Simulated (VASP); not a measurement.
**CdF2 in VASP 6.6.1, single-point calculation**

INCAR

```
NSW = 0
LREAL = .FALSE.
NELECT = 30
PREC = Accurate
NBANDS = 20
LCHARG = .FALSE.
IBRION = -1
SIGMA = 0.02
GGA = PE
EDIFF = 1E-7
ENCUT = 520
ISIF = 2
LASPH = .TRUE.
NELM = 56
LWAVE = .FALSE.
ISMEAR = -1
```

KPOINTS

```
KPOINTS created by Atomic Simulation Environment
0
Gamma
8 8 8
0 0 0
```

POSCAR

```
Cd F
 1.0000000000000000
     0.0000000000000000    2.7480612347000002    2.7480612347000002
     2.7480612347000002    0.0000000000000000    2.7480612347000002
     2.7480612347000002    2.7480612347000002    0.0000000000000000
 Cd  F
   1   2
Cartesian
  0.0000000000000000  0.0000000000000000  0.0000000000000000
  1.3740306173500001  1.3740306173500001  1.3740306173500001
  4.1220918520500005  4.1220918520500005  4.1220918520500005
```

The recommended PBE PAW datasets give the neutral cell 26 valence electrons.

Command

```
mpirun -np 1 vasp_std
```

OSZICAR

```
N       E                     dE             d eps       ncg     rms          rms(c)
DAV:   1     0.258593600027E+03    0.25859E+03   -0.18175E+04  1192   0.154E+03
DAV:   2     0.213387272983E+02   -0.23725E+03   -0.22972E+03  1284   0.399E+02
DAV:   3     0.109323741692E+02   -0.10406E+02   -0.10365E+02  1324   0.892E+01
DAV:   4     0.108851948043E+02   -0.47179E-01   -0.47175E-01  1260   0.625E+00
DAV:   5     0.108850295654E+02   -0.16524E-03   -0.16524E-03  1328   0.334E-01    0.153E+01
DAV:   6     0.113973055714E+02    0.51228E+00   -0.16037E+01  1196   0.510E+01    0.819E+00
DAV:   7     0.113232828243E+02   -0.74023E-01   -0.19619E+00  1188   0.138E+01    0.488E+00
DAV:   8     0.113661904272E+02    0.42908E-01   -0.29262E-01  1256   0.497E+00    0.159E+00
DAV:   9     0.113774322991E+02    0.11242E-01   -0.24995E-02  1368   0.212E+00    0.345E-01
DAV:  10     0.113793647585E+02    0.19325E-02   -0.16372E-02  1244   0.136E+00    0.101E-01
DAV:  11     0.113793207524E+02   -0.44006E-04   -0.34734E-04  1256   0.189E-01    0.507E-02
DAV:  12     0.113793565496E+02    0.35797E-04   -0.29144E-04  1248   0.185E-01    0.169E-02
DAV:  13     0.113793600489E+02    0.34994E-05   -0.12216E-05  1260   0.502E-02    0.820E-03
DAV:  14     0.113793615248E+02    0.14759E-05   -0.30458E-06  1252   0.176E-02    0.350E-03
DAV:  15     0.113793617800E+02    0.25520E-06   -0.84694E-08   844   0.258E-03    0.182E-03
DAV:  16     0.113793617796E+02   -0.43610E-09   -0.75929E-09   648   0.705E-04
   1 F= 0.11379362E+02 E0= 0.11379540E+02  d E =-.355923E-03
```

It converged. Results: pressure 186.5 GPa.

Question: What is wrong with this input?

Answer: Wrong number of electrons. On sound settings PBE gives a gap of 2.86 eV on its mesh and a pressure of -0.2 GPa for the intended cell.

Run time: the VASP run behind this (3 atoms in its input) took 25 s of wall time on one MPI rank of Intel Xeon Platinum 8488C. The host was shared with other jobs.
